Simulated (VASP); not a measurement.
Data:

```
CELL_PARAMETERS angstrom
      0.00000     2.60240     2.60240
      2.49830     0.00000     2.60240
      2.49830     2.60240     0.00000
ATOMIC_POSITIONS crystal
  Sr 0.00000 0.00000 0.00000
  O  0.50000 0.50000 0.50000
```

These are PBE GGA, VASP's PBE PAW potentials (set 64) (plane waves; VASP 6.6.1) values and carry that method's errors. Numerical set-up: 600 eV cut-off, 8×8×8 Γ-centred mesh, Gaussian smearing of 0.050 eV, potentials Sr_sv O.

Problem. What does the run give for the energy per atom (σ→0), pressure?

Solution. 
```
Item                           Result
---------------------  --------------
energy per atom (σ→0)  -6.011 eV/atom
pressure                     4.10 GPa
```

Total energies compare only between runs with the same potentials, cut-off and functional.

The compound is SrO in the rock salt structure. This cell was strained or had an atom moved on purpose.
